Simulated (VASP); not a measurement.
VASP runs on Al₂CaGe₂ (space group P-3m1) share one base input (PBEsol GGA, plane waves, VASP's PBE PAW potentials (set 64)) and change the settings named in each case.

File KPOINTS:
```
Automatic mesh
0
Gamma
9 9 5
0 0 0
```

**POSCAR**
```
Ca(AlGe)2
1
    4.1696700000     0.0000000000     0.0000000000
   -2.0848350000     3.6110400000     0.0000000000
    0.0000000000     0.0000000000     7.1537100000
Ca Al Ge
1 2 2
Direct
  0.0000000000   0.0000000000   0.0000000000
  0.6666670000   0.3333330000   0.3722100000
  0.3333330000   0.6666670000   0.6277900000
  0.3333330000   0.6666670000   0.2620400000
  0.6666670000   0.3333330000   0.7379600000
```

INCAR:
```
! general
SYSTEM   =  Ca(AlGe)2
PREC     =  Accurate
ENCUT    =  300
LREAL    =  .FALSE.
LASPH    =  .TRUE.   ! aspherical one-centre terms

! electronic loop
EDIFF    =  1E-6
NELM     =  100
ALGO     =  Normal
LMAXMIX  =  4

! smearing
ISMEAR   =  0
SIGMA    =  0.1

! functional
GGA      =  PS

! ions
ISIF     =  2   ! forces and stress, cell fixed

! output
LWAVE    =  .FALSE.
LCHARG   =  .FALSE.
```

POTCAR, in this order: Ca_sv Al Ge_d (PBE.64 set). Program: vasp_std.

| change | E(σ→0) (eV/atom) | pressure (GPa) | largest force (eV/Å) | −TS (eV) |
|---|---|---|---|---|
| base run | -4.4448 | -1.36 | 0.164 | -0.0047 |
| GGA removed, POTCAR Ca_sv Al Ge_d (LDA.64 set) | -4.6372 | ? | ? | -0.0047 |
| GGA_COMPAT = .FALSE., LNONCOLLINEAR = .TRUE., LSORBIT = .TRUE., MAGMOM = 0.0 0.0 0.0 0.0 0.0 0.0 0.0 0.0 0.0 0.0 0.0 0.0 0.0 0.0 0.0, program vasp_ncl | -4.4493 | ? | ? | ? |
| KPOINTS 1×1×1 Γ-centred mesh | -0.8152 | 20.20 | 2.578 | -0.1246 |

Question: Some entries are withheld; supply them.

Answer: 
- GGA removed, POTCAR Ca_sv Al Ge_d (LDA.64 set), pressure (GPa): -3.41
- GGA removed, POTCAR Ca_sv Al Ge_d (LDA.64 set), largest force (eV/Å): 0.112
- GGA_COMPAT = .FALSE., LNONCOLLINEAR = .TRUE., LSORBIT = .TRUE., MAGMOM = 0.0 0.0 0.0 0.0 0.0 0.0 0.0 0.0 0.0 0.0 0.0 0.0 0.0 0.0 0.0, program vasp_ncl, pressure (GPa): -1.41
- GGA_COMPAT = .FALSE., LNONCOLLINEAR = .TRUE., LSORBIT = .TRUE., MAGMOM = 0.0 0.0 0.0 0.0 0.0 0.0 0.0 0.0 0.0 0.0 0.0 0.0 0.0 0.0 0.0, program vasp_ncl, largest force (eV/Å): 0.165
- GGA_COMPAT = .FALSE., LNONCOLLINEAR = .TRUE., LSORBIT = .TRUE., MAGMOM = 0.0 0.0 0.0 0.0 0.0 0.0 0.0 0.0 0.0 0.0 0.0 0.0 0.0 0.0 0.0, program vasp_ncl, −TS (eV): -0.0041

Energies of different potentials or functionals have different zeros.  At 300 eV the pressure can carry a Pulay error.

Left out are runs that ran out of time, are held back, or changed the cell or the kind of run, fixed moments of cells without a moment, rows past the twelfth, gaps on odd meshes, pressures of charged cells and columns that move by less than the noise.

The structure comes from a computed database's Al2CaGe2 entry (P-3m1); how it stands against other phases isn't given here. The cell was not relaxed at this level, forces remain on its atoms.
